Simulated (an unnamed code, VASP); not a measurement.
# TaGe2N4 (TaGe2N4 monolayer): VASP beside the unnamed code

Aim: how closely do two programs agree when they are given the same cell, functional and k mesh? Of the first pair: The structure shown is the start of the unnamed-code relaxation below; VASP solves that cell, so the two are compared at the walk's first step.

Main program and level: unnamed code; plane waves, with VASP 6.6.1 beside it; PBE with D3(BJ).

### Step 1. Starting point

The cell holds 7 atoms: 4 N, 2 Ge and 1 Ta. Its edges and angles: a = 3.020 Å, b = 3.020 Å, c = 46.204 Å, α = 90.0°, β = 90.0°, γ = 120.0°. Vacuum lies along c.

Coordinates:

```
N Ge Ta
1.0
     3.02000    0.00000    0.00000
    -1.51000    2.61540    0.00000
     0.00000    0.00000   46.20381
N Ge Ta
4 2 1
Direct
  0.00000 0.00000 0.41771
  0.33333 0.66667 0.47026
  0.33333 0.66667 0.52974
  0.00000 0.00000 0.58229
  0.33333 0.66667 0.43044
  0.33333 0.66667 0.56956
  0.00000 0.00000 0.50000
```

### Step 2. The unnamed code: relaxation, PBE with D3(BJ)

The unnamed code runs on its default PAW (the set named soft_2) files.

The two programs are compared at the cell with which this relaxation starts, whose forces are those of its first step.

Contents of input.yaml:

```yaml
crystal:
  lattice:
    - [3.02, 0.0, 0.0]
    - [-1.51, 2.6153967194, 0.0]
    - [0.0, 0.0, 46.2038125637]
  atoms:
    - { symbol: "N", position: [0.0, 0.0, 0.4177144467] }
    - { symbol: Ge, position: [0.3333333333, 0.6666666667, 0.4304355641] }
    - { symbol: "N", position: [0.3333333333, 0.6666666667, 0.4702591176] }
    - { symbol: Ta, position: [0.0, 0.0, 0.5], spin: 1.0 }
    - { symbol: "N", position: [0.3333333333, 0.6666666667, 0.5297408824] }
    - { symbol: Ge, position: [0.3333333333, 0.6666666667, 0.5695644359] }
    - { symbol: "N", position: [0.0, 0.0, 0.5822855533] }
  periodic: [true, true, false]
magnetization:
  spin_polarized: true
kpoints:
  mp_grid: { grid: [12, 12, 1] }
hamiltonian:
  xc: pbe
  dispersion: d3bj
scf:
  occupations: { method: fermi_dirac, width: 0.05 }
  convergence: { dr2_threshold: 1.0e-09 }
relax:
  f_tol: 0.004
  max_steps: 90
  cell: {}
output:
  write_potential: true
  write_density: true
  volumetric_format: npy
```

Launch:

```bash
$ dft run input.yaml --threads 4 --pin off --max-ram 6144MiB --backend cpu --events-out ev --progress --plain --runs-dir out
```

Numbers of over 12 decimals in the logs are rounded to 6 here.

Output:

```text
Warning: relax.cell: scf.convergence.dr2_threshold = 1e-9 eV is looser than the 2.25883531276e-10 eV advised for a relaxation that steers and ends on the stress (1e-10 eV for each atom of the cell: 7, times the square of relax.cell.stress_2d_tol = 0.05 N/m over 17.6 Å (the atoms' height at the walk's start and 5 Å past either face), 2.840e-2 GPa, over a crystal's default 0.05). What an SCF threshold leaves in a stress goes as its square root, and in the free energy as the threshold itself, and one threshold admits the most on a small cell: [figures from the program's tests cut] Set scf.convergence.dr2_threshold to 2.25883531276e-10 eV or tighter. [rest of the remark cut]
Engine: dft, aarch64-unknown-linux-gnu
Pseudopotentials: kind: paw
Pseudopotential: N, paw, valence charge 5, recommended cutoff 420 eV (normal), N.paw
Pseudopotential: Ge, paw, valence charge 14, recommended cutoff 420 eV (normal), Ge.paw
Pseudopotential: Ta, paw, valence charge 13, recommended cutoff 420 eV (normal), Ta.paw
Functional definition: PBE
  parameter kappa = 0.804
  parameter beta = 0.066725
  exchange = pbe_x(kappa = kappa, mu = beta*pi^2/3)
  correlation = pbe_c(beta = beta)
Crystal: 7 atoms, lattice volume = 364.941 Å³
Basis set: ecut = 420 eV, 7007 PW (Γ), exchange–correlation on 48×48×640 points (8 copies of the dense FFT grid, shifted against one another)
Bands: 38, of which v1, the nominal top of the filled ones, is band 31 counted from 1 (30 counted from 0)
Symmetry: 12 space group operations
Space group: P-6m2 (ITA 187), of the structure as read, at distance tolerance 7.1e-5 Å
Magnetic group: BNS 187.209 (UNI 1439), of the structure as read, at distance tolerance 7.1e-5 Å
k-points: 19 of 144 (time reversal used)
Non-local potential: N, projectors of the file, l = 0: 2, l = 1: 2, l = 2: 1
Non-local potential: Ge, projectors of the file, l = 0: 2, l = 1: 2, l = 2: 3, l = 3: 1
Non-local potential: Ta, projectors of the file, l = 0: 3, l = 1: 2, l = 2: 2, l = 3: 1
PAW form: soft (Blöchl's): semilocal exchange-correlation on the pseudo side does not see the compensation charge
PAW one-centre angular grid: N, 110 points (default); XC on 64 Gauss nodes
PAW one-centre angular grid: Ge, 590 points (default); XC on 64 Gauss nodes
PAW one-centre angular grid: Ta, 590 points (default); XC on 64 Gauss nodes
Initial density: superposition of atomic densities (neutral atoms: chi_scale 0, normalization atom)
Starting moments: Σ|m| = 1 μB on 1 of 7 sites
Initial wavefunctions: pseudopotential atomic-orbital guess
Functional: x = pbe(κ = 0.804, μ = 0.219515), c = pbe(β = 0.066725)
SCF iter   1: F=—  HF=-20068.775146 eV  |F-HF|=—  |Δ(HF+E_count)|=         —  Δρ=3.99e-2 (↑3.99e-2 ↓3.95e-2)  dr2=2.66e1  dr2_m=4.07e-2  M=0.799 μB ∫|m|=0.825 μB  β_m=0.30  ethr=3.10e-3  ⟨swp⟩=13.2  Hψ=9727  notcnv=0
Mixer restart at iter 1: flushing history
preconditioner: auto → LDOS  [metal: Δε(μ)=0.081 eV  Ē_g=17.992 eV  σ=0.050 eV  W_gap=0.38  n_scr=28 (ndim 8)  ℏωp=14.2 eV  f_vac=0.757  D(μ)=1.55/eV (n_scr^D=12)]
spin=Collinear: LDOS preconditioning applied to the charge; magnetization (m = ρ↑ − ρ↓) channel mixes plain (no charge-response kernel on spin).
SCF iter   2: F=—  HF=-20062.542940 eV  |F-HF|=—  |Δ(HF+E_count)|=    6.23e0  Δρ=1.67e-2 (↑1.67e-2 ↓1.66e-2)  dr2=4.66e0  dr2_m=1.93e-2  M=0.748 μB ∫|m|=0.785 μB  β_m=0.39  ethr=3.10e-3  ⟨swp⟩=4.7  Hψ=3999  notcnv=0  defer=76
SCF iter   3: F=—  HF=-20061.549662 eV  |F-HF|=—  |Δ(HF+E_count)|=   9.93e-1  Δρ=6.40e-3 (↑6.40e-3 ↓6.40e-3)  dr2=3.91e-1  dr2_m=5.33e-3  M=0.694 μB ∫|m|=0.728 μB  β_m=0.54  ethr=3.10e-3  ⟨swp⟩=3.9  Hψ=3068  notcnv=0  defer=75
SCF iter   4: F=—  HF=-20061.548442 eV  |F-HF|=—  |Δ(HF+E_count)|=   1.22e-3  Δρ=1.77e-3 (↑1.77e-3 ↓1.64e-3)  dr2=3.37e-2  dr2_m=9.92e-4  M=0.647 μB ∫|m|=0.671 μB  β_m=0.64  ethr=6.40e-4  ⟨swp⟩=3.4  Hψ=3069  notcnv=0  defer=72
SCF iter   5: F=—  HF=-20061.553963 eV  |F-HF|=—  |Δ(HF+E_count)|=         —  Δρ=8.26e-4 (↑8.26e-4 ↓6.32e-4)  dr2=1.81e-3  dr2_m=1.24e-3  M=0.578 μB ∫|m|=0.591 μB  β_m=0.64  ethr=5.53e-5  ⟨swp⟩=3.4  Hψ=3368  notcnv=0  defer=73
SCF iter   6: F=—  HF=-20061.554862 eV  |F-HF|=—  |Δ(HF+E_count)|=   8.99e-4  Δρ=4.61e-4 (↑4.61e-4 ↓3.93e-4)  dr2=3.45e-4  dr2_m=4.76e-4  M=0.559 μB ∫|m|=0.569 μB  β_m=0.82  ethr=2.97e-6  ⟨swp⟩=3.6  Hψ=3530  notcnv=0  defer=71
[...]
SCF iter   4: F=-20062.089187 eV  HF=-20062.089183 eV  |F-HF|=3.48e-6  |Δ(HF+E_count)|=   2.26e-5  Δρ=3.49e-7 (↑3.46e-7 ↓3.49e-7)  dr2=8.66e-10  dr2_m=4.58e-12  M=0.683 μB ∫|m|=0.698 μB  β_m=0.73  ethr=1.64e-12  ⟨swp⟩=17.8  Hψ=14942  notcnv=0
iter 5 met the thresholds in force, and the SCF goes on: an eigenvalue changes by 0.22 meV, over its tolerance of 0.05 meV (output.eigenvalues, Limitations)
SCF iter   5: F=-20062.089187 eV  HF=-20062.089186 eV  |F-HF|=1.82e-7  |Δ(HF+E_count)|=   3.30e-6  Δρ=6.82e-8 (↑6.82e-8 ↓6.53e-8)  dr2=5.44e-11  dr2_m=1.24e-12  M=0.683 μB ∫|m|=0.698 μB  β_m=1.00  ethr=1.42e-12  ⟨swp⟩=9.3  Hψ=10232  notcnv=0
Mixer restart at iter 5: flushing history
SCF iter   6: F=-20062.089187 eV  HF=-20062.089187 eV  |F-HF|=7.31e-10  |Δ(HF+E_count)|=   1.82e-7  Δρ=1.18e-7 (↑1.15e-7 ↓1.18e-7)  dr2=5.10e-10  dr2_m=5.57e-13  M=0.683 μB ∫|m|=0.698 μB  ethr=1.00e-12  ⟨swp⟩=9.3  Hψ=10203  notcnv=0
SCF 9 converged in 6 iterations: F = -20062.089187 eV  dr2 = 5.10e-10
relax step   9: F+E_penalty+E_count = -20062.08918660 eV  Δ(F+E_penalty+E_count) = -1.046e-4 eV  max|allowed force component| = 5.443e-4 eV/Å  Δτ_max = 0.0000 Å  P = +0.009 N/m  Ω = 374.023 Å³  fix = [c, alpha, beta]  reactions: c +0.000 N/m  stress off target by 8.61e-3 N/m on what of the cell is left free  SCF on the basis re-selected at this cell (its energy is not comparable with the rows above)  (6 SCF iters)
basis re-selected at this cell: Δ(F+E_penalty+E_count) = -1.046e-4 eV, ΔP = +0.001 N/m vs the last step (what re-selecting the basis moved, of the pressure what is left beyond the Pulay correction that the steps carried, after the strain that the cell walked since its last selection, with what the two solves' SCF thresholds leave and, on support functions, any second-order correction that the steps lacked; it is no m [...]
WARN: The output density's exchange-correlation potential varies sharply where the density is thin. Do not read a vacuum level from v_tot or v_xc, or from such a field of the output density. On a cell that repeats whose density bears no net charge and no dipole along the vacuum's axis use v_es (v_loc + v_h of the components); under efield.dipole_correction with no amplitude use v_es + v_field, which holds any externa [...]
SCF converged after 6 iterations
an eigenvalue changed by more than its tolerance at an iteration that met the thresholds in force, so the SCF went on 2 times, its first undamped step at iteration 5: the last check found none over its tolerance
Magnetization: 0.6826 μB (30.8413 up, 30.1587 down)
Absolute magnetization: 0.6979 μB (∫|ρ↑−ρ↓|, with the PAW one-centre terms)
Spin contamination: 0.0024 ħ² per cell (⟨S²⟩ above its minimum at these occupations)
Per-site moments (μB) at R_I (Å): [(0.00619509, 0.770879), (0.00272534, 0.770879), (0.00726969, 0.773662), (0.240826, 0.885139), (0.00726969, 0.773662), (0.00272534, 0.770879), (0.00619509, 0.770879)]
Free energy (F): -20062.089187 eV
Harris-Foulkes:  -20062.089187 eV  (|F-HF|=7.31e-10)
Internal energy: -20062.072312 eV  (E = F + TS)
E sigma→0 (E₀):  -20062.080749 eV
Entropy (-TS):   -0.016874 eV (-2.411 meV/atom)
Fermi energy:    -5.424367 eV
--- Per-component energies (eV) ---
  E_band       = -1431.278121
  E_kinetic    = 1113.683308
  E_local      = -358640.751635  (includes V_loc(G=0)·N_el)
  E_nonlocal   = 1043.492011
  E_hartree    = 178260.309082
  E_xc         = -609.667837
  E_vxc        = -638.856417  (∫ρ·V_xc dr)
  E_paw        = -12954.050206  (= ΣΔE_a)
  E_vpaw       = -829.459185  (= ΣTr[D̂ρ^β])
  E_aug_tail   = 0.001140  (compensation charges beyond the density's cutoff)
  E_ewald      = 171726.579614
  E_disp       = -1.667790  (pairwise vdW)
  E_smearing   = -0.016874  (= −TS)
  E_closure    = 0.000000  (closes the sum)
  Σ components = -20062.089187   (vs F -20062.089187, Δ=0.00e0)
--- Forces (eV/Å), atoms counted from 1 ---
  atom   1  N     -0.00000000    -0.00000000    -0.00002910
  atom   2  Ge     0.00000000     0.00000000     0.00054426
  atom   3  N     -0.00000000    -0.00000000    -0.00020682
  atom   4  Ta    -0.00000000    -0.00000000     0.00000000
  atom   5  N     -0.00000000    -0.00000000     0.00020682
  atom   6  Ge     0.00000000     0.00000000    -0.00054426
  atom   7  N     -0.00000000    -0.00000000     0.00002910
  max |Σ_I F_I| component: 1.81e-15 eV/Å
--- 2D stress c σ (N/m, compression-positive) ---
        0.008610       0.000000       0.000000
        0.000000       0.008610       0.000000
        0.000000       0.000000       0.000000
  P = ½ c Tr σ = 0.0086 N/m
--- Band table (eV; the first three rows and the last of 38) ---
  k-point 0 ↑: bands = [... 27 lower, -7.7853, -7.7853, -7.3304, -5.2785, -3.7574, -3.1577, -1.7117, -1.7077, ... 3 higher]
  k-point 1 ↑: bands = [... 27 lower, -7.9762, -7.9039, -7.1864, -5.0250, -3.4033, -3.3541, -1.7014, -1.5415, ... 3 higher]
  k-point 2 ↑: bands = [... 27 lower, -8.2441, -8.2068, -7.2226, -5.1714, -3.2726, -2.8533, -1.6650, -1.1833, ... 3 higher]
  k-point 18 ↓: bands = [... 27 lower, -9.1113, -7.7695, -7.1342, -4.7404, -2.5049, -1.2066, -1.0709, -0.3807, ... 3 higher]
  the weakly bound empty levels are not read free of the cell's end (no_gap_told)
--- Relaxed structure (7 steps of the walk, 7 accepted, 2 SCFs on fresh bases) ---
  F+E_penalty+E_count = -20062.08918660 eV   max|allowed force component| = 5.443e-4 eV/Å   (the final SCF, on the basis selected at the relaxed cell)
  cell:  # Å, volume = 374.0226 Å³
    - [3.057347, 0, 0.0]
    - [-1.528673, 2.647740, 0.0]
    - [0.0, 0.0, 46.2038125637]
  atoms:
    - { symbol: N, position: [1.0573552618554993e-17, -5.135725556199063e-17, 0.419718] }
    - { symbol: Ge, position: [0.333333, 0.666667, 0.433000] }
    - { symbol: N, position: [0.333333, 0.666667, 0.473593] }
    - { symbol: Ta, position: [1.057355261855499e-17, -5.1357255561990646e-17, 0.5] }
    - { symbol: N, position: [0.333333, 0.666667, 0.526407] }
    - { symbol: Ge, position: [0.333333, 0.666667, 0.567000] }
    - { symbol: N, position: [1.0573552618554987e-17, -5.135725556199064e-17, 0.580282] }
```

It took 5.2 min on 4 threads of Arm Neoverse N1, shared host; peak memory 1 GiB.

Reading the cycles: dr2 is the Hartree energy of the density residual (eV), the measure of convergence; HF is the Harris–Foulkes estimate of the energy, which meets the free energy F at convergence.

[end of part 1 of 2]

[Lines on the potential files, build, host, timing and source positions are cut from VASP's logs without a mark.]

[Logs are printed without paths, hosts, clocks, repeated set-up lines and the standing remarks that a program may print on its own settings, such as how far it seeks lower states.]

[Hosts, paths, dates, database ids (printed as entryN), source tags and the programs' standing remarks are cut or masked in the printed files.]

[VASP runs that did not converge can be left out without a line of their own.]
